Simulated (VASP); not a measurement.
Computed with PBEsol GGA, VASP's PBE PAW potentials (set 64) (plane waves; VASP 6.6.1).

A VASP calculation is set up with these files.

**KPOINTS**
```
Regular mesh
0
Gamma
 11 11 6
0 0 0
```

File POSCAR:
```
ZrS2
3.629480
  0.5000000463  -0.8660254899   0.0000000000
  0.5000000463   0.8660254899   0.0000000000
  0.0000000000   0.0000000000   1.6167563418
Zr S
1 2
Cart
  0.0000000000   0.0000000000   0.0000000000
  0.5000000463   0.2886757407   0.4001779547
  0.5000000463  -0.2886757407   1.2165783871
```

**INCAR**
```
ALGO = Normal
CSHIFT = 0.1
EDIFF = 1E-7
ENCUT = 400
GGA = PS
ISMEAR = 0
LASPH = .True.
LCHARG = .False.
LMAXMIX = 4
LOPTICS = .True.
LREAL = .False.
LWAVE = .False.
NBANDS = 48
NEDOS = 1001
NELM = 100
PREC = Accurate
SIGMA = 0.01
SYSTEM = ZrS2
```

POTCAR, in this order: Zr_sv S (PBE.64 set). Program: vasp_std.

Output of the run:

**OUTCAR**
```
 ion  position               nearest neighbor table
   1  0.000  0.000  0.000-   2 2.55   3 2.55   3 2.55   2 2.55   3 2.55   2 2.55
   2  0.333  0.667  0.248-   1 2.55   1 2.55   1 2.55
   3  0.667  0.333  0.752-   1 2.55   1 2.55   1 2.55
  LATTYP: Found a hexagonal cell.
 ALAT       =     3.6294803547
 C/A-ratio  =     1.6167561838
 Subroutine PRICEL returns:
 Original cell was already a primitive cell.
 Subroutine GETGRP returns: Found 12 space group operations
The static configuration has the point symmetry D_3d.
The dynamic configuration has the point symmetry D_3d.
 Subroutine INISYM returns: Found 12 space group operations
 Subroutine IBZKPT returns following result:
 Found     84 irreducible k-points:

 Following reciprocal coordinates:
            Coordinates               Weight
  0.000000  0.000000  0.000000      1.000000
  0.090909  0.000000  0.000000      6.000000
  0.181818  0.000000  0.000000      6.000000
  0.272727  0.000000  0.000000      6.000000
  0.363636  0.000000  0.000000      6.000000
  0.454545  0.000000  0.000000      6.000000
  0.090909  0.090909  0.000000      6.000000
...
```

### OSZICAR
```
       N       E                     dE             d eps       ncg     rms          rms(c)
DAV:   1     0.141717369146E+03    0.14172E+03   -0.86713E+03  8064   0.379E+02
DAV:   2    -0.181017219592E+02   -0.15982E+03   -0.15178E+03  9736   0.134E+02
DAV:   3    -0.243777372808E+02   -0.62760E+01   -0.61804E+01 10904   0.238E+01
DAV:   4    -0.244977454188E+02   -0.12001E+00   -0.11984E+00  9872   0.278E+00
DAV:   5    -0.244997441225E+02   -0.19987E-02   -0.19986E-02 10264   0.334E-01    0.177E+01
DAV:   6    -0.226560309577E+02    0.18437E+01   -0.26988E+00  9544   0.524E+00    0.827E+00
DAV:   7    -0.225619019665E+02    0.94129E-01   -0.17544E-01  9184   0.151E+00    0.376E+00
DAV:   8    -0.225606528420E+02    0.12491E-02   -0.43803E-02 10528   0.661E-01    0.678E-01
DAV:   9    -0.225594605743E+02    0.11923E-02   -0.31036E-03  9640   0.237E-01    0.213E-01
DAV:  10    -0.225595673244E+02   -0.10675E-03   -0.86142E-04  9792   0.878E-02    0.129E-01
DAV:  11    -0.225595559249E+02    0.11399E-04   -0.29286E-05  9328   0.176E-02    0.332E-02
DAV:  12    -0.225595686632E+02   -0.12738E-04   -0.94034E-06  9384   0.102E-02    0.146E-02
DAV:  13    -0.225595684331E+02    0.23016E-06   -0.25430E-07 10008   0.199E-03    0.474E-03
DAV:  14    -0.225595684508E+02   -0.17714E-07   -0.20870E-07  9320   0.145E-03
   1 F= -.22559568E+02 E0= -.22559568E+02  d E =-.287882E-53
 imaginary and real dielectric function
```

### OUTCAR
```
------------------------ aborting loop because EDIFF is reached ----------------------------------------
  FORCE on cell =-STRESS in cart. coord.  units (eV):
  Direction    XX          YY          ZZ          XY          YZ          ZX
  --------------------------------------------------------------------------------------
  Total       -0.0360049     -0.0360049      0.0339334      0.0000000      0.0000000     -0.0000000
  in kB       -0.8617161     -0.8617161      0.8121367      0.0000000      0.0000000     -0.0000000
  external PRESSURE =      -0.3037651 kB  Pullay stress =       0.0000000 kB
  volume of cell :       66.94
      direct lattice vectors                 reciprocal lattice vectors
     1.814740168 -3.143222195  0.000000000     0.275521537 -0.159072432  0.000000000
     1.814740168  3.143222195  0.000000000     0.275521537  0.159072432  0.000000000
     0.000000000  0.000000000  5.867984807     0.000000000  0.000000000  0.170416256
 POSITION                                       TOTAL-FORCE (eV/Angst)
 -----------------------------------------------------------------------------------
      0.00000      0.00000      0.00000        -0.000000     -0.000000      0.000000
      1.81474      1.04774      1.45244         0.000000      0.000000      0.012655
      1.81474     -1.04774      4.41555        -0.000000     -0.000000     -0.012655
 -----------------------------------------------------------------------------------
    total drift:                                0.000000     -0.000000      0.000000
  FREE ENERGIE OF THE ION-ELECTRON SYSTEM (eV)
  ---------------------------------------------------
  free  energy   TOTEN  =       -22.5595684508 eV

  energy  without entropy=      -22.5595684508  energy(sigma->0) =      -22.55956845

 plasma frequency squared (from intraband transitions) (eV^2)
  --------------------------------------------------------------------------------------
       0.000       0.000       0.000
       0.000       0.000       0.000
      -0.000       0.000       0.000

 plasma frequency squared (from interband transitions, int dw w eps(2)(w)) (eV^2)
  --------------------------------------------------------------------------------------
     426.881       0.000      -0.000      -0.000      -0.000      -0.000
      -0.000       0.000     426.881       0.000      -0.000       0.000
      -0.000       0.000      -0.000      -0.000     426.766       0.000
```
(Selected blocks of OUTCAR.)

The dielectric response may not be converged in the k-mesh; for small gaps it tends to come out too large. Without a dispersion term in the relaxation, distances and binding between the weakly bound layers, chains or molecules are unreliable, and so is what depends on them.

The compound is ZrS2 in the 1T layered structure. It was relaxed first.
